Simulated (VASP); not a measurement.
A convergence study with VASP on Gd (hcp): one setting is varied, all else stays as given below, so the limit is that of these other settings. The cell's lengths are 1 % over those of the tabulated start and one atom is moved, so it is off equilibrium.

```yaml
crystal:
  lattice:
    - [1.83315, -3.17511, 0.00000]
    - [1.83315, 3.17511, 0.00000]
    - [0.00000, 0.00000, 5.83780]
  atoms:
    - { symbol: Gd, position: [0.33333, 0.66667, 0.25000] }
    - { symbol: Gd, position: [0.68320, 0.34986, 0.75000] }
```

Calculation: PBE GGA, VASP's PBE PAW potentials (set 64) (plane waves; VASP). The tightest run used: 1000 eV cut-off, 13×13×7 Γ-centred mesh, first-order Methfessel-Paxton smearing of 0.10 eV, potentials Gd_3.

The 4f electrons are frozen in the core of the lanthanide potential, so 4f levels, which can set the real gap, and their magnetism are missing.

Question: The settings run are ENCUT = 150; ENCUT = 200; ENCUT = 250; ENCUT = 300; ENCUT = 350; ENCUT = 400; ENCUT = 450; ENCUT = 500; ENCUT = 550; ENCUT = 600; ENCUT = 650; ENCUT = 700; ENCUT = 750; ENCUT = 800; ENCUT = 850; ENCUT = 1000. From which on does the stress (every component) stay within 0.1 GPa of the tightest run?

Answer: From ENCUT = 250 on: it is off by 0.04 there and by no more than 0.1 in any finer run, while ENCUT = 200 is off by 0.23.
```tsv
setting	E (eV/atom)	pressure (GPa)	largest force (eV/Å)	plane waves	difference judged (GPa)
ENCUT = 150	-4.5527	-1.63	0.048	299	0.42
ENCUT = 200	-4.5671	-1.45	0.049	452	0.23
ENCUT = 250	-4.5726	-1.26	0.049	621	0.04
ENCUT = 300	-4.5734	-1.26	0.049	813	0.03
ENCUT = 350	-4.5738	-1.24	0.049	1035	0.02
ENCUT = 400	-4.5742	-1.23	0.049	1254	0.01
ENCUT = 450	-4.5743	-1.23	0.049	1492	0.01
ENCUT = 500	-4.5744	-1.23	0.049	1755	0.01
ENCUT = 550	-4.5745	-1.22	0.049	2006	0.00
ENCUT = 600	-4.5745	-1.22	0.049	2321	0.00
ENCUT = 650	-4.5744	-1.22	0.049	2583	0.00
ENCUT = 700	-4.5744	-1.22	0.049	2882	0.00
ENCUT = 750	-4.5744	-1.22	0.049	3190	0.00
ENCUT = 800	-4.5744	-1.22	0.049	3549	0.00
ENCUT = 850	-4.5744	-1.22	0.049	3844	0.00
ENCUT = 1000	-4.5744	-1.22	0.049	4919	0.00
```

Left out are rungs that failed or repeat a setting and relaxations that didn't move; long series are thinned to 24 rows.

The compound is Gd in the hcp structure. The cell was not relaxed at this level, it is distorted from the ideal structure.
